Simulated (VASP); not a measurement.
# Zn5Ni (P1) in VASP: notebook

Runs on Zn5Ni. Level: PBEsol. Tasks: single point.

Everything below comes from runs of VASP 6.6.1. Logs are shortened: lines on timing, memory, paths and dates and some standing lists are left out, and cuts for length are marked.

### 1 The structure

The typed cell holds 18 atoms: a = 6.752 Å, b = 6.746 Å, c = 6.927 Å, α = 104.65°, β = 108.59°, γ = 113.40°.

The cell was built by a generator and needn't be a form met in nature.

### 2 Single point, PBEsol

INCAR reads:

```
PREC = Accurate
ENCUT = 520
EDIFF = 1E-6
ISMEAR = 0
SIGMA = 0.1
LREAL = Auto
LASPH = T
NELM = 100
ALGO = Fast
ISIF = 2
LWAVE = F
LCHARG = F
GGA = PS
ISYM = 0
NBANDS = 120
```

KPOINTS reads:

```
Automatic mesh
0
Gamma
  3 3 2
  0 0 0.5
```

POSCAR reads:

```
Zn5Ni
1.0
    1.8789294321      5.3204216008     -3.7088421426
   -1.9385781547     -5.2956456198     -3.7019699577
   -5.6217846497      1.7320724233      3.6577190396
Zn Ni
15 3
Direct
    0.3705877019      0.4705199872      0.3093636041
    0.1844393138      0.0857635335      0.7007342459
    0.7321599227      0.2217153833      0.4989142110
    0.9607148541      0.6650872569      0.0889032865
    0.5227978210      0.8272349732      0.8957241259
    0.0662624999      0.3761257383      0.8988516585
    0.8378442317      0.9330419814      0.3089796505
    0.4272966260      0.1273134023      0.0882708352
    0.6139885380      0.5122399409      0.6969960325
    0.2757466321      0.7707090571      0.5020618927
    0.5191333776      0.5013050816      1.0213642335
    0.2796626982      0.0967516228      0.3768908784
    0.8991634739      0.2991220681      0.1991019287
    0.0450178035      0.6891979943      0.7365746312
    0.7537308463      0.9087953649      0.6615416425
    0.1772451908      0.3999235280      0.5768534277
    0.6210428859      0.1979374177      0.8205821259
    0.3991171055      0.7988453177      0.1988278816
```

Potentials or basis: VASP PAW PBE potentials, release 64 (Zn, Ni).

Launch:

```bash
$ cat potpaw_PBE.64/Zn/POTCAR potpaw_PBE.64/Ni/POTCAR > POTCAR
$ mpirun -np 1 vasp_std > vasp.out
```

OUTCAR:

```text
PREC = Accurate
   ENCUT = 520
   EDIFF = 1E-6
   ISMEAR = 0
   LREAL = Auto
   LASPH = T
   NELM = 100
   ISIF = 2
   GGA = PS
   ISYM = 0

 ion  position               nearest neighbor table
   1  0.371  0.471  0.309-  18 2.48  11 2.52   9 2.54  10 2.55  12 2.55  16 2.62   6 2.65  13 2.67
                             8 2.67  15 2.76
   2  0.184  0.086  0.701-  16 2.49  17 2.51  12 2.53   8 2.53  11 2.55   7 2.55  15 2.56  14 2.57
                            10 2.63   6 2.63
   3  0.732  0.222  0.499-   7 2.54  18 2.54  16 2.56   6 2.56  17 2.59  12 2.59   9 2.63  14 2.64
                             8 2.65  15 2.66  13 2.73
   4  0.961  0.665  0.089-  18 2.50  12 2.54   6 2.54   9 2.56  11 2.56   7 2.62  10 2.67  13 2.68
                            17 2.69  14 2.71
   5  0.523  0.827  0.896-  18 2.52  10 2.54   8 2.55  17 2.55  11 2.56  15 2.60  16 2.60   9 2.62
                             7 2.67  14 2.71  13 2.79
   6  0.066  0.376  0.899-  18 2.54   4 2.54  17 2.56   3 2.56  16 2.59  11 2.59   2 2.63  15 2.64
                             1 2.65  14 2.66  13 2.73
   7  0.838  0.933  0.309-  18 2.50  11 2.54   3 2.54   2 2.55  12 2.56   4 2.62   5 2.67  13 2.68
                            16 2.69  15 2.71
   8  0.427  0.127  0.088-  18 2.48  12 2.52   2 2.53  11 2.55   5 2.55  17 2.62   3 2.65   1 2.67
                            13 2.67  14 2.76
   9  0.614  0.512  0.697-  17 2.49  16 2.51   1 2.54  11 2.54  12 2.55   4 2.56  14 2.56  15 2.57
                             5 2.62   3 2.63
  10  0.276  0.771  0.502-  18 2.52   5 2.54   1 2.55  16 2.55  12 2.55  14 2.60  17 2.60   2 2.63
                             4 2.67  15 2.71  13 2.79
  11  0.519  0.501  0.021-   1 2.52   9 2.54   7 2.54   8 2.55   2 2.55   5 2.56   4 2.56   6 2.59
                            18 2.62  17 2.62  16 2.90
  12  0.280  0.097  0.377-   8 2.52   2 2.53   4 2.54   1 2.55   9 2.55  10 2.55   7 2.56   3 2.59
                            18 2.62  16 2.62  17 2.90
  13  0.899  0.299  0.199-  16 2.41  17 2.41   1 2.67   8 2.67   7 2.68   4 2.68   3 2.73   6 2.73
                            10 2.79   5 2.79
  14  0.045  0.689  0.737-   9 2.56   2 2.57  16 2.60  10 2.60   3 2.64   6 2.66   5 2.71   4 2.71
                             8 2.76  15 2.90  18 3.01
  15  0.754  0.909  0.662-   2 2.56   9 2.57   5 2.60  17 2.60   6 2.64   3 2.66  10 2.71   7 2.71
                             1 2.76  14 2.90  18 3.01
  16  0.177  0.400  0.577-  13 2.41   2 2.49   9 2.51  10 2.55   3 2.56   6 2.59  14 2.60   5 2.60
                             1 2.62  12 2.62   7 2.69  11 2.90
  17  0.621  0.198  0.821-  13 2.41   9 2.49   2 2.51   5 2.55   6 2.56   3 2.59  15 2.60  10 2.60
                             8 2.62  11 2.62   4 2.69  12 2.90
  18  0.399  0.799  0.199-   1 2.48   8 2.48   4 2.50   7 2.50  10 2.52   5 2.52   6 2.54   3 2.54
                            11 2.62  12 2.62  14 3.01  15 3.01

IMPORTANT INFORMATION: All symmetrisations will be switched off!
NOSYMM: (Re-)initialisation of all symmetry stuff for point group C_1.

----------------------------------------------------------------------------------------

                                     Primitive cell

  volume of cell :     246.9751

  direct lattice vectors                    reciprocal lattice vectors
     1.878929432  5.320421601 -3.708842143    -0.052466442  0.112976792 -0.134137976
    -1.938578155 -5.295645620 -3.701969958    -0.104806488 -0.056595653 -0.134283615
    -5.621784650  1.732072423  3.657719040    -0.159274186  0.057275498  0.001473463

  length of vectors
     6.752241988  6.745852753  6.927008452     0.183055947  0.179498070  0.169265827

  position of ions in fractional coordinates (direct lattice)
     0.370587702  0.470519987  0.309363604
     0.184439314  0.085763533  0.700734246
     0.732159923  0.221715383  0.498914211
     0.960714854  0.665087257  0.088903286
     0.522797821  0.827234973  0.895724126
     0.066262500  0.376125738  0.898851658
[... 10 lines left out ...]
     0.621042886  0.197937418  0.820582126
     0.399117105  0.798845318  0.198827882

  ion indices of the primitive-cell ions
   primitive index   ion index
                 1           1
                 2           2
                 3           3
                 4           4
                 5           5
                 6           6
[... 10 lines left out ...]
                17          17
                18          18

----------------------------------------------------------------------------------------

 KPOINTS: Automatic mesh

Automatic generation of k-mesh.
 Grid dimensions read from file:
 generate k-points for:    3    3    2

 Generating k-lattice:

  Cartesian coordinates                     Fractional coordinates (reciprocal lattice)
    -0.017488814  0.037658931 -0.044712659     0.333333333  0.000000000  0.000000000
    -0.034935496 -0.018865218 -0.044761205    -0.000000000  0.333333333  0.000000000
    -0.079637093  0.028637749  0.000736732     0.000000000  0.000000000  0.500000000

  Length of vectors
     0.061018649  0.059832690  0.084632913

  Shift w.r.t. Gamma in fractional coordinates (k-lattice)
     0.000000000  0.000000000  0.500000000

 Subroutine IBZKPT returns following result:
 ===========================================

 Found      9 irreducible k-points:

 Following reciprocal coordinates:
            Coordinates               Weight
  0.000000 -0.000000  0.250000      2.000000
  0.333333  0.000000  0.250000      2.000000
 -0.333333 -0.000000  0.250000      2.000000
  0.000000  0.333333  0.250000      2.000000
  0.333333  0.333333  0.250000      2.000000
 -0.333333  0.333333  0.250000      2.000000
  0.000000 -0.333333  0.250000      2.000000
  0.333333 -0.333333  0.250000      2.000000
 -0.333333 -0.333333  0.250000      2.000000
   k-points           NKPTS =      9   k-points in BZ     NKDIM =      9   number of bands    NBANDS=    120
   number of dos      NEDOS =    301   number of ions     NIONS =     18
   total plane-waves  NPLWV = 135000
   dimension x,y,z NGX =    50 NGY =   50 NGZ =   54
   dimension x,y,z NGXF=   100 NGYF=  100 NGZF=  108
   ions per type =              15   3
   NGX,Y,Z   is equivalent  to a cutoff of  12.31, 12.32, 12.96 a.u.
   NGXF,Y,Z  is equivalent  to a cutoff of  24.62, 24.64, 25.92 a.u.
 SYSTEM =  unknown system
   PREC   = accura    normal or accurate (medium, high low for compatibility)
   ISTART =      0    job   : 0-new  1-cont  2-samecut
   ICHARG =      2    charge: 1-file 2-atom 10-const
   ISPIN  =      1    spin polarized calculation?
   LNONCOLLINEAR =      F non collinear calculations
   LSORBIT =      F    spin-orbit coupling
   LASPH  =      T    aspherical Exc in radial PAW
   ENCUT  =  520.0 eV  38.22 Ry    6.18 a.u.  12.55 12.54 12.88*2*pi/ulx,y,z
   NELM   =    100;   NELMIN=  2; NELMDL= -5     # of ELM steps
   EDIFF  = 0.1E-05   stopping-criterion for ELM
   LREAL  =      T    real-space projection
   EDIFFG = 0.1E-04   stopping-criterion for IOM
   NSW    =      0    number of steps for IOM
   IBRION =     -1    ionic relax: 0-MD 1-quasi-New 2-CG
   NFREE  =      0    steps in history (QN), initial steepest desc. (CG)
   ISIF   =      2    stress and relaxation
   ISYM   =      0    0-nonsym 1-usesym 2-fastsym
   POTIM  = 0.5000    time-step for ionic-motion
   TEBEG  =    0.0;   TEEND  =   0.0 temperature during run
   PSTRESS=    0.0 pullay stress
   NELECT =     210.0000    total number of electrons
   NUPDOWN=      -1.0000    fix difference up-down
   EMIN   =  10.00;   EMAX   =-10.00  energy-range for DOS
   EFERMI =   0.00;   METHOD = LEGACY
   ISMEAR =     0;   SIGMA  =   0.10  broadening in eV -4-tet -1-fermi 0-gaus
   EFERMI_NEDOS =   21; number of points for ismear=-14 and -15
   IALGO  =     68    algorithm
   IMIX   =      4    mixing-type and parameters
     AMIX     =   0.40;   BMIX     =  1.00
     AMIX_MAG =   1.60;   BMIX_MAG =  1.00
  volume/ion in A,a.u.               =      13.72        92.59
  Fermi-wavevector in a.u.,A,eV,Ry     =   1.550947  2.930864 32.727941  2.405436
  Thomas-Fermi vector in A             =   2.655537
   LORBIT       =      0    0 simple, 1 ext, 2 COOP (PROOUT), +10 PAW based schemes
   GGA     = PS    functional components
   LHFCALC =     F    Hartree Fock is set to
   AEXX    =    0.0000 exact exchange contribution
   IVDW    =     0    specifies the selected vdW correction
   LEPSILON=     F    determine dielectric tensor
   LRPA    =     F    only Hartree local field effects (RPA)
 non-spin polarized calculation
 RMM-DIIS sequential band-by-band and
 Gauss-broadening in eV      SIGMA  =   0.10
  energy-cutoff  :      520.00
  volume of cell :      246.98
 maximum number of plane-waves:      6671
 NGX is ok and might be reduce to    50
   NGX = 25   NGY = 25   NGZ = 25

 number of electron     210.0000004 magnetization

 Free energy of the ion-electron system (eV)
  ---------------------------------------------------
  ext. energy  EPLUGINS =         0.00000000
  ---------------------------------------------------
  free energy    TOTEN  =       -43.88701486 eV

  energy without entropy =      -43.86589759  energy(sigma->0) =      -43.87645623

 E-fermi :   3.8877     XC(G=0): -12.1482

 val. band max:        3.8737172179   @ k =   0.0000   0.3333   0.2500
 cond. band min:       4.0201440849   @ k =  -0.3333  -0.3333   0.2500
 fundamental gap:      0.1464268669
 Fermi energy:         3.8876656920

 k-point     1 :       0.0000   -0.0000    0.2500
  band No.  band energies     occupation
      1      -6.4777      2.00000
      2      -4.7829      2.00000
      3      -4.6388      2.00000
      4      -4.5110      2.00000
      5      -4.5074      2.00000
      6      -4.4736      2.00000
[... 109 lines left out ...]
    116       8.1811      0.00000
    117       8.7196      0.00000

 k-point     2 :       0.3333    0.0000    0.2500
  band No.  band energies     occupation
      1      -5.6915      2.00000
      2      -5.0973      2.00000
      3      -5.0501      2.00000
      4      -4.6110      2.00000
      5      -4.5088      2.00000
      6      -4.4880      2.00000
[... 833 lines left out ...]
  band No.  band energies     occupation
      1      -5.6361      2.00000
      2      -4.9445      2.00000
      3      -4.8323      2.00000
      4      -4.6466      2.00000
      5      -4.6072      2.00000
      6      -4.5695      2.00000
[... 109 lines left out ...]
    116       7.0546      0.00000
    117       7.1271      0.00000
 [bands above 117 left out]

------------------------ aborting loop because EDIFF is reached ----------------------------------------

  FORCE on cell =-STRESS in cart. coord.  units (eV):
  Direction    XX          YY          ZZ          XY          YZ          ZX
  --------------------------------------------------------------------------------------
  -------------------------------------------------------------------------------------
  Total        0.9420931      0.9016206      0.8331770     -0.0233492     -0.0321824      0.0144936
  in kB        6.1115489      5.8489952      5.4049878     -0.1514711     -0.2087739      0.0940232
  external PRESSURE =       5.7885106 kB  Pullay stress =       0.0000000 kB

 VOLUME and BASIS-vectors are now :
 -----------------------------------------------------------------------------
  energy-cutoff  :      520.00
  volume of cell :      246.98
      direct lattice vectors                 reciprocal lattice vectors
     1.878929432  5.320421601 -3.708842143    -0.052466442  0.112976792 -0.134137976
    -1.938578155 -5.295645620 -3.701969958    -0.104806488 -0.056595653 -0.134283615
    -5.621784650  1.732072423  3.657719040    -0.159274186  0.057275498  0.001473463

 POSITION                                       TOTAL-FORCE (eV/Angst)
 -----------------------------------------------------------------------------------
     -1.95501      0.01582     -1.98474         0.005205      0.014406      0.006923
     -3.75909      1.74084      1.56154        -0.003794     -0.004774      0.016593
     -1.85892      3.58543     -1.71136        -0.002084     -0.005335     -0.005027
      0.01600      1.74333     -5.70009         0.003822     -0.012403     -0.000292
     -5.65693     -0.04778     -1.72507        -0.010593      0.009392     -0.008530
     -5.65780     -0.08241      1.64958         0.002256      0.003742      0.004590
[... 10 lines left out ...]
     -3.82996      3.67731     -0.03465         0.013107     -0.001308      0.000088
     -1.91648     -1.76255     -3.71031         0.000043     -0.001861     -0.006872
 -----------------------------------------------------------------------------------
    total drift:                                0.003091     -0.000215     -0.001921

  FREE ENERGIE OF THE ION-ELECTRON SYSTEM (eV)
  ---------------------------------------------------
  free  energy   TOTEN  =       -43.8870148648 eV

  energy  without entropy=      -43.8658975920  energy(sigma->0) =      -43.87645623
```

It took 6.6 min on 1 thread of Intel Xeon Platinum 8488C (Sapphire Rapids), shared host; peak memory 0.43 GiB.

Results:

* Free energy: -43.8870 eV
* Pressure: 0.6 GPa
* Largest force: 0.032 eV/Å
* Band gap on the k mesh: none (metal or under the smearing width)

Forces on the atoms (eV/Å):
```
Zn   0.005  0.014  0.007
Zn  -0.004 -0.005  0.017
Zn  -0.002 -0.005 -0.005
Zn   0.004 -0.012  0.000
Zn  -0.011  0.009 -0.009
Zn   0.002  0.004  0.005
Zn   0.000  0.011  0.003
Zn  -0.003 -0.001 -0.005
Zn  -0.001  0.006 -0.017
Zn   0.005 -0.011  0.010
Zn   0.006  0.005  0.002
Zn   0.002 -0.009 -0.006
Zn   0.011 -0.011  0.001
Zn  -0.003 -0.006  0.002
Zn   0.005  0.004 -0.001
Ni  -0.029  0.011  0.003
Ni   0.013 -0.001  0.000
Ni   0.000 -0.002 -0.007
```

Caveat: the k mesh is coarse (spacing up to 0.53 Å⁻¹), so the values aren't converged; the PAW data sets were made with another functional, which shifts forces and pressure a little. Spin polarisation is off, so any magnetic state and its effect on volume and gap are missing.

### 3 Single point, PBEsol

INCAR reads:

```
SYSTEM = Zn15Ni4
ALGO = Fast ; EDIFF = 1E-6
ENCUT = 520 ; GGA = PS
ISIF = 2 ; ISMEAR = 0
ISYM = 0 ; LASPH = .TRUE.
LCHARG = .TRUE. ; LELF = .TRUE.
LREAL = Auto ; LVHAR = .TRUE.
LWAVE = .FALSE. ; NBANDS = 125
NELM = 100 ; PREC = Accurate
SIGMA = 0.1
```

KPOINTS is that of step 2.

POSCAR reads:

```
Zn15Ni4
1.0
    1.8080245324      5.3899454500     -3.8138243059
   -1.8576872522     -5.3882339699     -3.8346705472
   -5.3900047886      1.7675969872      3.7889718547
Zn Ni
15 4
Direct
    0.3644044540      0.4675727093      0.3046329328
    0.1652024187      0.0621848586      0.6975062108
    0.7525297942      0.2493717546      0.4996415851
    0.9425548719      0.6382727135      0.1023510282
    0.5373850016      0.8398083689      0.8975285683
    0.0617285805      0.3639857488      0.8980105179
    0.8391386220      0.9400801307      0.3029158388
    0.4668414554      0.1624083036      0.1027920122
    0.6398682687      0.5347179980      0.6957886237
    0.2517668146      0.7528537143      0.5007143818
    0.5020850390      0.5011547471      1.0001727466
    0.2848361619      0.0949729560      0.3749827519
    0.9090990740      0.2855764309      0.1910559825
    0.0952376311      0.7165144876      0.8091935840
    0.7193912604      0.9072817103      0.6253628875
    0.1959387498      0.3955659939      0.5875316121
    0.6078264044      0.1932287948      0.7978784563
    0.8082749359      0.6065135364      0.4126920396
    0.3963985668      0.8090333435      0.2023613243
```

Potentials or basis: VASP PAW PBE potentials, release 64 (Zn, Ni).

Launch:

```bash
$ cat potpaw_PBE.64/Zn/POTCAR potpaw_PBE.64/Ni/POTCAR > POTCAR
$ mpirun -np 1 vasp_std > vasp.out
```

It took 16 min on 1 thread of Intel Xeon Platinum 8488C (Sapphire Rapids), shared host; peak memory 0.48 GiB.

Results (log left out):

* Free energy: -51.0432 eV
* Pressure: 0.5 GPa
* Largest force: 0.030 eV/Å
* Band gap on the k mesh: none (metal or under the smearing width)

Forces on the atoms (eV/Å):
```
Zn  -0.005  0.012  0.004
Zn   0.006 -0.002  0.013
Zn   0.002 -0.002  0.005
Zn  -0.006  0.001 -0.007
Zn   0.006  0.003 -0.015
Zn   0.007  0.000  0.010
Zn  -0.003  0.001 -0.010
Zn  -0.008 -0.002  0.012
Zn   0.008 -0.010 -0.007
Zn   0.001 -0.003 -0.005
Zn   0.000  0.003  0.000
Zn   0.013 -0.010  0.002
Zn   0.002  0.013  0.003
Zn  -0.002 -0.019 -0.001
Zn  -0.011  0.013 -0.003
Ni  -0.003 -0.002  0.003
Ni   0.008 -0.025  0.003
Ni  -0.001  0.000 -0.005
Ni  -0.012  0.027 -0.001
```

Stress tensor (GPa, compression positive):
```
 0.52  0.20 -0.03
 0.20  0.43  0.07
-0.03  0.07  0.65
```

Levels at points of the mesh, in eV from the Fermi level:
| k point | band 106 | band 107 | band 108 | band 109 | band 110 | band 111 | band 112 | band 113 | band 114 | band 115 |
| --- | --- | --- | --- | --- | --- | --- | --- | --- | --- | --- |
| (0.00, 0.00, 0.25) | -1.20 | -1.11 | -1.02 | -0.70 | -0.53 | -0.29 | 1.50 | 1.90 | 2.08 | 2.44 |

Caveat: the k mesh is coarse (spacing up to 0.55 Å⁻¹), so the values aren't converged; the PAW data sets were made with another functional, which shifts forces and pressure a little. Spin polarisation is off, so any magnetic state and its effect on volume and gap are missing.
